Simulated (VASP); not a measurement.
# 2H-WTe2 monolayer and its bilayer, part 3 of 6

What are the lattice, gap and band positions of 2H-WTe2 monolayer, and what does a second sheet change?

VASP 6.6.1, plane waves and PAW; the level of theory is named at each step.

So far, gap on the k-mesh (eV): step 2 (relaxing the monolayer) 1.14.

## Step 4: Vacuum level and density of states

Level of this step: optB86b-vdW, no spin polarisation; plane waves and PAW (W, Te) (VASP).

A static run writes the electrostatic potential without exchange and correlation (LVHAR), which is flat in the vacuum and gives the level to count from. The dipole correction cancels the field that unlike faces would set up across the vacuum.

Input file INCAR:

```
SYSTEM = Te2W
PREC = Normal
ENCUT = 350
EDIFF = 1E-06
NELM = 120
ISMEAR = 0
SIGMA = 0.03
LREAL = .FALSE.
ALGO = Fast
GGA = MK
AGGAC = 0
LUSE_VDW = .TRUE.
PARAM1 = 0.1234
PARAM2 = 1
LASPH = .TRUE.
NBANDS = 15
LORBIT = 11
LWAVE = .FALSE.
LCHARG = .TRUE.
IDIPOL = 3
LDIPOL = .TRUE.
DIPOL = 0.5 0.5 0.5
LVHAR = .TRUE.
LVACPOTAV = .TRUE.
NEDOS = 1500
LELF = .TRUE.
```

Input file POSCAR:

```
Te2W
1.0
    3.5237480787      0.0000000000      0.0000000000
   -1.7618740393      3.0516553527      0.0000000000
    0.0000000000      0.0000000000     22.0000000000
W Te
1 2
Direct
    0.3333333333      0.6666666667      0.5000000000
    0.6666666667      0.3333333333      0.4172379917
    0.6666666667      0.3333333333      0.5827620083
```

Input file KPOINTS:

```
Automatic mesh
0
Gamma
12 12 1
0 0 0
```

Input file KPOINTS_OPT:

```
Line mode
14
Line-mode
Reciprocal
  0.00000000   0.00000000   0.00000000 GAMMA
  0.50000000   0.00000000   0.00000000 M

  0.50000000   0.00000000   0.00000000 M
  0.33333333   0.33333333   0.00000000 K

  0.33333333   0.33333333   0.00000000 K
  0.00000000   0.00000000   0.00000000 GAMMA
```

The projector-augmented-wave data sets are W and Te (PBE family, release 64).

The run is started by

```
$ mpirun -np 4 vasp_std
```

The program printed:

```text
[banner, memory and clock lines left out]
running    4 mpi-ranks, on    1 nodes
 distrk:  each k-point on    4 cores,    1 groups
 distr:  one band on    1 cores,    4 groups

 POSCAR found type information on POSCAR W Te
 POSCAR found :  2 types and       3 ions
 [... a notice as in an earlier step ...]

 [... a notice as in an earlier step ...]

 LDA part: xc-table for (Slater+PW92), standard interpolation
|                                                                             |
|           W    W    AA    RRRRR   N    N  II  N    N   GGGG   !!!           |
|           W    W   A  A   R    R  NN   N  II  NN   N  G    G  !!!           |
|           W    W  A    A  R    R  N N  N  II  N N  N  G       !!!           |
|           W WW W  AAAAAA  RRRRR   N  N N  II  N  N N  G  GGG   !            |
|           WW  WW  A    A  R   R   N   NN  II  N   NN  G    G                |
|           W    W  A    A  R    R  N    N  II  N    N   GGGG   !!!           |
|                                                                             |
|     The number of bands has been changed from the values supplied in        |
|     The orbitals not found in the WAVECAR file will be initialized with     |
|     random numbers, which is usually adequate. For correlated               |
|     calculations, however, you should redo the groundstate calculation.     |
|     I found NBANDS = 15. Now, NBANDS = 16.                                  |
|                                                                             |

 POSCAR, INCAR and KPOINTS ok, starting setup
 FFT: planning ... GRIDC
 FFT: planning ... GRID_SOFT
 FFT: planning ... GRID
 WAVECAR not read
 entering main loop
       N       E                     dE             d eps       ncg     rms          rms(c)
DAV:   1     0.944290688918E+02    0.94429E+02   -0.46473E+03   616   0.595E+02
DAV:   2    -0.481294340634E+01   -0.99242E+02   -0.91655E+02   936   0.126E+02
DAV:   3    -0.139850530242E+02   -0.91721E+01   -0.90642E+01   880   0.453E+01
DAV:   4    -0.142244415157E+02   -0.23939E+00   -0.23906E+00   824   0.911E+00
DAV:   5    -0.142276755080E+02   -0.32340E-02   -0.32339E-02   976   0.101E+00    0.195E+01
RMM:   6    -0.136952013464E+02    0.53247E+00   -0.12221E+00   626   0.549E+00    0.824E+00
RMM:   7    -0.135539078624E+02    0.14129E+00   -0.54077E-01   673   0.374E+00    0.448E+00
RMM:   8    -0.135094439517E+02    0.44464E-01   -0.24543E-01   698   0.278E+00    0.562E-01
RMM:   9    -0.135074455086E+02    0.19984E-02   -0.32163E-02   719   0.153E+00    0.110E+00
RMM:  10    -0.135081551310E+02   -0.70962E-03   -0.69408E-03   798   0.405E-01    0.975E-01
RMM:  11    -0.135079308712E+02    0.22426E-03   -0.17213E-03   791   0.217E-01    0.844E-01
RMM:  12    -0.135079483584E+02   -0.17487E-04   -0.21739E-03   713   0.262E-01    0.139E+00
RMM:  13    -0.135154874117E+02   -0.75391E-02   -0.11578E-02   903   0.500E-01    0.276E+00
RMM:  14    -0.135158806919E+02   -0.39328E-03   -0.39988E-04   772   0.128E-01    0.280E+00
RMM:  15    -0.135176377685E+02   -0.17571E-02   -0.33119E-04   719   0.892E-02    0.297E+00
RMM:  16    -0.135147019804E+02    0.29358E-02   -0.38333E-04   736   0.114E-01    0.267E+00
RMM:  17    -0.135095996164E+02    0.51024E-02   -0.32210E-03   992   0.249E-01    0.216E+00
RMM:  18    -0.135080609881E+02    0.15386E-02   -0.10703E-03   903   0.139E-01    0.214E+00
RMM:  19    -0.135088116737E+02   -0.75069E-03   -0.18460E-04   742   0.777E-02    0.252E+00
RMM:  20    -0.135073440249E+02    0.14676E-02   -0.79711E-04   875   0.152E-01    0.198E+00
RMM:  21    -0.135063695076E+02    0.97452E-03   -0.10716E-03   921   0.162E-01    0.133E+00
RMM:  22    -0.135059873119E+02    0.38220E-03   -0.60715E-04   881   0.133E-01    0.663E-01
RMM:  23    -0.135058125758E+02    0.17474E-03   -0.23382E-04   802   0.813E-02    0.264E-01
RMM:  24    -0.135057905641E+02    0.22012E-04   -0.73251E-05   785   0.452E-02    0.890E-02
RMM:  25    -0.135057882258E+02    0.23383E-05   -0.32763E-05   760   0.334E-02    0.279E-02
RMM:  26    -0.135058313001E+02   -0.43074E-04   -0.31831E-05   788   0.242E-02    0.278E-02
RMM:  27    -0.135058425328E+02   -0.11233E-04   -0.77130E-06   717   0.117E-02    0.137E-02
RMM:  28    -0.135058491514E+02   -0.66185E-05   -0.29821E-06   645   0.758E-03    0.710E-03
RMM:  29    -0.135058515729E+02   -0.24215E-05   -0.11278E-06   599   0.439E-03    0.382E-03
RMM:  30    -0.135058514458E+02    0.12712E-06   -0.38152E-07   531   0.236E-03
|                                                                             |
|           W    W    AA    RRRRR   N    N  II  N    N   GGGG   !!!           |
|           W    W   A  A   R    R  NN   N  II  NN   N  G    G  !!!           |
|           W    W  A    A  R    R  N N  N  II  N N  N  G       !!!           |
|           W WW W  AAAAAA  RRRRR   N  N N  II  N  N N  G  GGG   !            |
|           WW  WW  A    A  R   R   N   NN  II  N   NN  G    G                |
|           W    W  A    A  R    R  N    N  II  N    N   GGGG   !!!           |
|                                                                             |
|     Did not find any points to average over, which means that no vacuum     |
|     field-free region was found. Please increase the size of  your cell     |
|     in the dimension of the dipole correction to obtain accurate            |
|     workfunction values.                                                    |
|                                                                             |

   1 F= -.13505851E+02 E0= -.13505851E+02  d E =-.249926E-11
 Start KPOINTS_OPT (optional k-point list driver)
k-point batch [1-19\42]
       N       E                     dE             ncg
DAV:   1     0.660667335381E+02   -0.56830E+04      608
DAV:   2    -0.171615050886E+04   -0.17822E+04      904
DAV:   3    -0.190172834362E+04   -0.18558E+03      872
DAV:   4    -0.190711287294E+04   -0.53845E+01      776
DAV:   5    -0.190722482259E+04   -0.11195E+00      920
DAV:   6    -0.190722747219E+04   -0.26496E-02      896
DAV:   7    -0.190722752514E+04   -0.52952E-04      968
DAV:   8    -0.190722752643E+04   -0.12902E-05      688
DAV:   9    -0.190722752653E+04   -0.95670E-07      568
[...]
k-point batch [39-42\42]
       N       E                     dE             ncg
DAV:   1     0.653959071415E+04   -0.13269E+03      128
DAV:   2     0.623069488079E+04   -0.30890E+03      192
DAV:   3     0.618942755691E+04   -0.41267E+02      176
DAV:   4     0.618822801471E+04   -0.11995E+01      176
DAV:   5     0.618820931870E+04   -0.18696E-01      176
DAV:   6     0.618820878280E+04   -0.53590E-03      184
DAV:   7     0.618820876640E+04   -0.16397E-04      200
DAV:   8     0.618820876588E+04   -0.51823E-06      144
```

Wall time 44 s (4 MPI ranks of Intel Xeon Platinum 8259CL at 2.50GHz (Skylake/Cascade Lake), shared host); peak memory 0.96 GiB.

OUTCAR, selected parts (step 4):

```text
The static configuration has the point symmetry D_3h.

 Found     19 irreducible k-points:

   k-points           NKPTS =     19   k-points in BZ     NKDIM =     19   number of bands    NBANDS=     16

   NELECT =      18.0000    total number of electrons

 E-fermi :  -0.9473

 k-point     1 :       0.0000    0.0000    0.0000
  band No.  band energies     occupation
    ...
      5      -2.8450      2.00000
      6      -2.8450      2.00000
      7      -1.9290      2.00000
      8      -1.9290      2.00000
      9      -1.6639      2.00000
     10       2.0786      0.00000
     11       2.0786      0.00000
     12       2.3344      0.00000
     13       2.3344      0.00000
     14       2.4729      0.00000
    ...

 k-point     2 :       0.0833    0.0000    0.0000
  band No.  band energies     occupation
    ...
      5      -3.1092      2.00000
      6      -2.7598      2.00000
      7      -2.0757      2.00000
      8      -1.9304      2.00000
      9      -1.6666      2.00000
     10       1.7023      0.00000
     11       1.7107      0.00000
     12       2.1301      0.00000
     13       2.1914      0.00000
     14       2.7162      0.00000
    ...

Total vdW correction in eV:      3.5518283

  Total        0.0032227      0.0032227     -0.0643797      0.0000000      0.0000000      0.0000000
  in kB        0.0218259      0.0218259     -0.4360103      0.0000000      0.0000000      0.0000000
  external PRESSURE =      -0.1307862 kB  Pullay stress =       0.0000000 kB

 POSITION                                       TOTAL-FORCE (eV/Angst)
 -----------------------------------------------------------------------------------
     -0.00000      2.03444     11.00000         0.000000      0.000000      0.000000
      1.76187      1.01722      9.17924        -0.000000      0.000000      0.003843
      1.76187      1.01722     12.82076        -0.000000      0.000000     -0.003843
 -----------------------------------------------------------------------------------
    total drift:                               -0.000005      0.000003      0.000000

  FREE ENERGIE OF THE ION-ELECTRON SYSTEM (eV)
  ---------------------------------------------------
  free  energy   TOTEN  =       -13.5058514458 eV

  energy  without entropy=      -13.5058514458  energy(sigma->0) =      -13.50585145

Total vdW correction in eV:      3.5517765

 vacuum level on the upper side and lower side of the slab         3.786         3.786

 total charge
# of ion       s       p       d       tot
------------------------------------------
    1        0.505   0.512   4.179   5.197
    2        1.382   1.999   0.065   3.446
    3        1.382   1.999   0.065   3.446
--------------------------------------------------
tot          3.269   4.510   4.310  12.089

[... 8 parts as in an earlier step ...]

[... 5 further parts left out ...]
```

Numbers from this step:

* electronic steps: 30
* Fermi energy: -0.9473 eV
* least gap on mesh and path: 1.142 eV
* least direct gap on mesh and path: 1.142 eV
* vacuum levels: 3.786, 3.786 eV
* ionisation potentials of the upper and lower face: 4.862, 4.862 eV
* electron affinities of the upper and lower face: 3.720, 3.720 eV

The electronic bands at the labelled points (eV, zero at the valence-band top; v1 is the highest filled band, c1 the lowest empty one):

| point | v4 | v3 | v2 | v1 | c1 | c2 | c3 | c4 |
| --- | --- | --- | --- | --- | --- | --- | --- | --- |
| Γ | -1.77 | -0.85 | -0.85 | -0.59 | 3.15 | 3.15 | 3.41 | 3.41 |
| 0.46 of the way | -1.67 | -1.32 | -1.19 | -0.85 | 1.61 | 2.36 | 2.37 | 3.69 |
| M | -2.42 | -1.84 | -0.97 | -0.44 | 1.78 | 2.07 | 2.95 | 3.44 |
| 0.54 of the way | -2.93 | -2.57 | -1.81 | -0.28 | 1.59 | 2.37 | 2.53 | 3.65 |
| K | -3.21 | -3.14 | -1.90 | 0.00 | 1.14 | 2.04 | 2.87 | 4.20 |
| 0.54 of the way | -2.49 | -1.55 | -0.99 | -0.66 | 1.42 | 2.03 | 2.15 | 3.68 |
| Γ | -1.77 | -0.85 | -0.85 | -0.59 | 3.15 | 3.15 | 3.41 | 3.41 |

Of the projections kept (W, Te), the largest for each band there; the rest of the weight can lie on other orbitals:

| point | v4 | v3 | v2 | v1 | c1 | c2 | c3 | c4 |
| --- | --- | --- | --- | --- | --- | --- | --- | --- |
| Γ | W 0.79 | W 0.76 | W 0.76 | W 0.87 | Te 0.70 | Te 0.70 | Te 0.68 | Te 0.68 |
| M | W 0.63 | Te 0.60 | W 0.76 | Te 0.77 | W 0.96 | W 0.94 | W 0.78 | W 0.58 |
| K | Te 0.81 | Te 0.60 | Te 0.54 | W 0.86 | W 0.97 | W 0.77 | W 0.83 | W 0.64 |
| Γ | W 0.79 | W 0.76 | W 0.76 | W 0.87 | Te 0.70 | Te 0.70 | Te 0.68 | Te 0.68 |

Zero at the Fermi level. The planar average of the electrostatic potential by height:

| height (Å) | planar average of the electrostatic potential (eV) |
| --- | --- |
| 0 | 4.73 |
| 1 | 4.73 |
| 2 | 4.73 |
| 3 | 4.73 |
| 4 | 4.73 |
| 5 | 4.73 |
| 6 | 4.72 |
| 7 | 4.56 |
| 8 | 2.22 |
| 9 | -17.4 |
| 10 | -5.63 |
| 11 | -7.17 |
| 12 | -5.63 |
| 13 | -17.4 |
| 14 | 2.22 |
| 15 | 4.56 |
| 16 | 4.72 |
| 17 | 4.73 |
| 18 | 4.73 |
| 19 | 4.73 |
| 20 | 4.73 |
| 21 | 4.73 |

Density of states in the PAW spheres, an atom over height of the layer and energy from the Fermi level.

Values in states/eV, 22 rows by 3 columns, each cell a mean:
```
0.00 0.00 0.00
0.00 0.04 0.00
0.18 0.93 0.18
0.36 1.76 0.36
0.31 0.91 0.31
0.70 1.59 0.70
0.59 1.17 0.59
0.34 0.76 0.34
0.41 1.04 0.41
0.41 0.73 0.41
0.39 0.65 0.39
0.49 0.77 0.49
0.25 0.34 0.25
0.40 0.60 0.40
0.34 0.53 0.34
0.24 0.39 0.24
0.14 0.21 0.14
0.01 0.02 0.01
0.00 0.00 0.00
0.00 0.00 0.00
0.00 0.00 0.00
0.00 0.00 0.00
```
Columns: height of the layer (Å) from 9.2 to 12.8; rows upwards: energy from the Fermi level (eV) from -7.9 to 0.5.

Valence density in the ca plane at fractional y = 0.333, with atoms of Te within 0.2 Å of it. It is the smooth field of the valence electrons, not physical close to the nuclei.

Ten even steps from '0' (-0.26 e/Å³) to '9' (0.54 e/Å³), each cell a mean:
```
33333333333333334689998666689998643333333333
33333333333333345897699755799679954333333333
33333333333333346970069755796007964333333333
33333333333333346983279755797338964333333333
33333333333333345799998765689999754333333333
33333333333333334567887666678887543333333333
33333333333333333445566677666554433333333333
33333333333333333444555677655544433333333333
33333333333333333456666666666665433333333333
```
Columns run along c (16.0 Å, from fractional 0.09 to 0.82 of the cell), rows up along a (3.5 Å). Atoms in or near the plane, at fractional coordinates: Te at (0.42, 0.67), Te at (0.58, 0.67).

ELF in the ca plane at fractional y = 0.333, with atoms of Te within 0.2 Å of it. It is the smooth field of the valence electrons, not physical close to the nuclei.

Ten even steps from '0' (0.00) to '9' (0.93), each cell a mean:
```
00000000000002478998887532478889987521000000
00000000000024789998777532577789999752000000
00000000000125799997567522476569999863110000
00000000002125799997677522577679999852110000
00000000000113589998887532578889998642100000
00000000000001246788776422367788764210000000
00000000000000001234443222234443211000000000
00000000000000000122332112123322100000000000
00000000000000123566665322246666542100000000
```
Columns run along c (16.0 Å, from fractional 0.09 to 0.82 of the cell), rows up along a (3.5 Å). Atoms in or near the plane, at fractional coordinates: Te at (0.42, 0.67), Te at (0.58, 0.67).

The map of layer states is cut here 0.5 eV above the Fermi level, so it leaves out the states above that.

The vacuum level lies 4.86 eV above the highest filled level at the upper face; both faces agree, as the slab has next to no dipole.

The program found no field-free point at its default tolerance, but its printed level agrees with the flat part of the planar average.

## Step 5: The slab in a field, field -0.1

A field across the slab, with the atoms held, gives the electronic response: the dipole changes linearly with the field, and the energy has a linear term from the slab's own dipole and a quadratic one from its polarisability.

INCAR, as its differences from that of step 4:

```diff
@@ -18,3 +18,4 @@
 LWAVE = .FALSE.
-LCHARG = .TRUE.
+LCHARG = .FALSE.
+KPAR = 4
 IDIPOL = 3
@@ -22,5 +23,2 @@
 DIPOL = 0.5 0.5 0.5
-LVHAR = .TRUE.
-LVACPOTAV = .TRUE.
-NEDOS = 1500
-LELF = .TRUE.
+EFIELD = -0.1
```

POSCAR is that of step 4.

KPOINTS is that of step 4.

The run is started by

```
$ mpirun -np 4 vasp_std
```

The program printed:

```text
[... set-up lines as in an earlier step ...]
 entering main loop
       N       E                     dE             d eps       ncg     rms          rms(c)
DAV:   1     0.982114836098E+02    0.98211E+02   -0.46672E+03   570   0.636E+02
DAV:   2    -0.368658490224E+01   -0.10190E+03   -0.93498E+02   832   0.133E+02
DAV:   3    -0.139329410321E+02   -0.10246E+02   -0.10101E+02   794   0.499E+01
DAV:   4    -0.142392794629E+02   -0.30634E+00   -0.30554E+00   850   0.107E+01
DAV:   5    -0.142446878169E+02   -0.54084E-02   -0.54079E-02   864   0.138E+00    0.195E+01
RMM:   6    -0.136962700845E+02    0.54842E+00   -0.12948E+00   624   0.597E+00    0.817E+00
RMM:   7    -0.135517425914E+02    0.14453E+00   -0.59280E-01   608   0.413E+00    0.454E+00
RMM:   8    -0.135112158198E+02    0.40527E-01   -0.26385E-01   651   0.305E+00    0.629E-01
RMM:   9    -0.135090866336E+02    0.21292E-02   -0.35021E-02   678   0.167E+00    0.106E+00
RMM:  10    -0.135098626589E+02   -0.77603E-03   -0.89171E-03   753   0.460E-01    0.849E-01
RMM:  11    -0.135099357527E+02   -0.73094E-04   -0.10689E-03   770   0.247E-01    0.959E-01
RMM:  12    -0.135094919024E+02    0.44385E-03   -0.18786E-03   679   0.197E-01    0.917E-01
RMM:  13    -0.135098431621E+02   -0.35126E-03   -0.87466E-04   672   0.151E-01    0.105E+00
RMM:  14    -0.135107206859E+02   -0.87752E-03   -0.12252E-02   951   0.598E-01    0.820E-01
RMM:  15    -0.135101495388E+02    0.57115E-03   -0.14584E-04   693   0.788E-02    0.724E-01
RMM:  16    -0.135088203160E+02    0.13292E-02   -0.87457E-04   790   0.144E-01    0.460E-01
RMM:  17    -0.135081188246E+02    0.70149E-03   -0.71383E-04   801   0.128E-01    0.251E-01
RMM:  18    -0.135078318553E+02    0.28697E-03   -0.26295E-04   738   0.832E-02    0.150E-01
RMM:  19    -0.135076654959E+02    0.16636E-03   -0.28753E-04   760   0.796E-02    0.428E-02
RMM:  20    -0.135076759188E+02   -0.10423E-04   -0.29975E-05   673   0.399E-02    0.386E-02
RMM:  21    -0.135077047048E+02   -0.28786E-04   -0.17712E-05   686   0.217E-02    0.201E-02
RMM:  22    -0.135077344493E+02   -0.29744E-04   -0.14660E-05   657   0.157E-02    0.100E-02
RMM:  23    -0.135077388025E+02   -0.43532E-05   -0.15820E-06   546   0.576E-03    0.654E-03
RMM:  24    -0.135077400034E+02   -0.12010E-05   -0.46210E-07   435   0.293E-03    0.581E-03
RMM:  25    -0.135077420085E+02   -0.20051E-05   -0.27491E-07   462   0.248E-03    0.300E-03
RMM:  26    -0.135077427591E+02   -0.75059E-06   -0.10566E-07   333   0.169E-03
   1 F= -.13507743E+02 E0= -.13507743E+02  d E =-.108095E-11
```

Wall time 78 s (4 MPI ranks); peak memory 1.5 GiB; 4.9 min of CPU time.

From OUTCAR (step 5):

```text
   NELECT =      18.0000    total number of electrons

 dipolmoment           0.000000      0.000000     -0.037745 electrons x Angstroem

 E-fermi :  -0.9453

 k-point     1 :       0.0000    0.0000    0.0000
  band No.  band energies     occupation
    ...
      5      -2.8459      2.00000
      6      -2.8459      2.00000
      7      -1.9299      2.00000
      8      -1.9299      2.00000
      9      -1.6647      2.00000
     10       2.0774      0.00000
     11       2.0774      0.00000
     12       2.3335      0.00000
     13       2.3335      0.00000
     14       2.3503      0.00000
    ...

Total vdW correction in eV:      3.5517721

  Total        0.0018191      0.0018191     -0.0709059      0.0000000      0.0000000      0.0000000
  in kB        0.0123200      0.0123200     -0.4802088      0.0000000      0.0000000      0.0000000
  external PRESSURE =      -0.1518563 kB  Pullay stress =       0.0000000 kB

 POSITION                                       TOTAL-FORCE (eV/Angst)
 -----------------------------------------------------------------------------------
     -0.00000      2.03444     11.00000         0.000000      0.000000     -0.014065
      1.76187      1.01722      9.17924         0.000000     -0.000000      0.010033
      1.76187      1.01722     12.82076        -0.000000      0.000000      0.004031
 -----------------------------------------------------------------------------------
    total drift:                               -0.000005      0.000001      0.000173

  FREE ENERGIE OF THE ION-ELECTRON SYSTEM (eV)
  ---------------------------------------------------
  free  energy   TOTEN  =       -13.5077427591 eV

  energy  without entropy=      -13.5077427591  energy(sigma->0) =      -13.50774276

Total vdW correction in eV:      3.5517764

 vacuum level on the upper side and lower side of the slab         4.206         2.858

[... 8 parts as in an earlier step ...]

[... 9 further parts left out ...]
```

This step gave:

```yaml
electronic_steps: 26
fermi_energy: -0.9453 eV
dipole_moment: 0, 0, -0.03775 e·Å
```

VASP counts the dipole in electrons times Å, so a positive number points the physical dipole along −c. A positive EFIELD is likewise a physical field along −c.

Energy at zero smearing: -13.50774 eV.

(Part 3 of 6 ends here.)

[Lines on the potential files, build, host, timing and source positions are cut from VASP's logs without a mark.]

[Logs are printed without paths, hosts, clocks, repeated set-up lines and the standing remarks that a program may print on its own settings, such as how far it seeks lower states.]

[Hosts, paths, dates, database ids (printed as entryN), source tags and the programs' standing remarks are cut or masked in the printed files.]

[Runs that stopped without an error message from VASP are left out.]

[In band tables of VASP the shares of atoms and orbitals are scaled to a sum of 1 inside the atoms' spheres.]
